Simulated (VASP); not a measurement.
```yaml
crystal:
  lattice:
    - [0.00000, 2.31691, 2.22100]
    - [2.25079, 0.00000, 2.22100]
    - [2.25079, 2.31691, 0.00000]
  atoms:
    - { symbol: Hf, position: [0.00000, 0.00000, 0.00000] }
    - { symbol: N, position: [0.47828, 0.52172, 0.52172] }
```

The base run (VASP): PBE GGA, plane waves, VASP's PBE PAW potentials (set 64). Numerical set-up: 520 eV cut-off, 13×13×13 Γ-centred mesh, first-order Methfessel-Paxton smearing of 0.10 eV, potentials Hf_pv N.

One setting is varied; ΔE counts from the base run. The base run took about 40 core-seconds. Times come from single runs on busy shared machines, so they are rough: good to a factor of about 2.

```tsv
setting	cost over the base run	electronic steps	ΔE (meV/atom)
AMIX = 1.0, BMIX = 3.0, IMIX = 4	within a factor of 2	12	0.0
base run	reference	13	0.0
AMIX = 1.0, BMIX = 1.0, IMIX = 4	within a factor of 2	14	0.0
AMIX = 0.2, BMIX = 1.0, IMIX = 4	within a factor of 2	15	0.0
AMIX = 0.1, BMIX = 1.0, IMIX = 4	within a factor of 2	16	0.0
AMIX = 0.1, BMIX = 3.0, IMIX = 1	about 6 times	85	0.0
```

Left out are runs that failed, have no time on record or changed the cell.

The compound is HfN in the rock salt structure. The cell was not relaxed at this level, it is distorted from the ideal structure.
